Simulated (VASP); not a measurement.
# InAgSe2 (relaxed from the chalcopyrite structure, space group I-42d): computed properties

These are r2SCAN meta-GGA, VASP's PBE PAW potentials (set 64) (plane waves; VASP 6.6.1) values and carry that method's errors.

```yaml
space_group: I-42d (122)
cell: a = b = 6.1407 Å, c = 11.8884 Å, α = β = γ = 90.00°
volume_per_atom: 28.02 Å³/atom
band gap (over mesh and band path): 0.37 eV
smallest direct gap (over mesh and band path): 0.37 eV
band_edge_character: direct, Γ to Γ
density: 5.64 g/cm³
```

```yaml
crystal:
  lattice:
    - [-3.07035, 3.07035, 5.94420]
    - [3.07035, -3.07035, 5.94420]
    - [3.07035, 3.07035, -5.94420]
  atoms:
    - { symbol: Ag, position: [0.75000, 0.25000, 0.50000] }
    - { symbol: Ag, position: [0.00000, 0.00000, 0.00000] }
    - { symbol: In, position: [0.25000, 0.75000, 0.50000] }
    - { symbol: In, position: [0.50000, 0.50000, 0.00000] }
    - { symbol: Se, position: [0.13120, 0.12500, 0.50620] }
    - { symbol: Se, position: [0.61880, 0.62500, 0.49380] }
    - { symbol: Se, position: [0.37500, 0.86880, 0.99380] }
    - { symbol: Se, position: [0.87500, 0.38120, 0.00620] }
```

Unless said otherwise, spin-orbit coupling is left out, though it shifts the bands of the heavy elements here.

The structure was generated: InAgSe2 was put into the chalcopyrite type (I-42d), which need not be its known phase. It was relaxed first. Symmetry was kept, so distortions that lower it aren't found.
